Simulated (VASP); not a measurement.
Input:

```
CELL_PARAMETERS angstrom
      0.00000     3.24356     3.24356
      3.24356     0.00000     3.24356
      3.24356     3.24356     0.00000
ATOMIC_POSITIONS crystal
  Hg 0.00000 0.00000 0.00000
  Se 0.25000 0.25000 0.25000
```

Calculation: vdW-DF2, VASP's PBE PAW potentials (set 64) (plane waves; VASP). Run with 520 eV cut-off, 11×11×11 Γ-centred mesh, tetrahedra with Blöchl corrections, potentials Hg Se.

Unless said otherwise, spin-orbit coupling is left out, though it shifts the bands of the heavy elements here.

### Question
Estimate the energy per atom (σ→0), band gap (on the k-mesh) with the smallest direct gap where there is one.

### Answer

| Quantity | Value |
|---|---|
| band gap (on the k-mesh) | none (metal, semimetal or under 0.01 eV) |
| energy per atom (σ→0) | 0.317 eV/atom |

Total energies compare only between runs with the same potentials, cut-off and functional.

The compound is HgSe in the zinc blende structure. It was relaxed first, which changed the volume by +21 %.
